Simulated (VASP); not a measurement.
Method: LDA (Ceperley-Alder, Perdew-Zunger), VASP's LDA PAW potentials (set 64) (plane waves; VASP 6.6.1).

VASP input:

**KPOINTS**
```
Automatic mesh
0
Gamma
6 6 4
0 0 0
```

INCAR:
```
SYSTEM = CdI2
PREC = Accurate
ENCUT = 500
EDIFF = 1E-6
NELM = 100
ALGO = Normal
LREAL = .FALSE.
LASPH = .TRUE.
ISMEAR = 0
SIGMA = 0.05
LMAXMIX = 4
LWAVE = .FALSE.
LCHARG = .FALSE.
IBRION = 2
ISIF = 3
NSW = 40
EDIFFG = -0.02
PSTRESS = 50
```

### POSCAR
```
CdI2
1.0
  2.0872269807  -3.6151834520   0.0000000000
  2.0872269807   3.6151834520   0.0000000000
  0.0000000000   0.0000000000   6.6547505066
Cd I
1 2
Direct
  0.0000000000   0.0000000000   0.0000000000
  0.3333330000   0.6666670000   0.2548658631
  0.6666670000   0.3333330000   0.7451341369
```

POTCAR, in this order: Cd I (LDA.64 set). Program: vasp_std.

Problem. What will the output report for the number of irreducible k-points (NKPTS), largest plane-wave count, number of space-group operations, FFT grid (NGX, NGY, NGZ)?

Solution. 
```json
{
  "number of irreducible k-points (NKPTS)": "24",
  "largest_plane_wave_count": "2580",
  "number_of_space_group_operations": "12",
  "FFT grid (NGX, NGY, NGZ)": "30 × 30 × 50"
}
```

The compound is CdI2 in the 1T layered structure. This run relaxes it under an external pressure of 5 GPa. Symmetry was kept, so distortions that lower it aren't found.
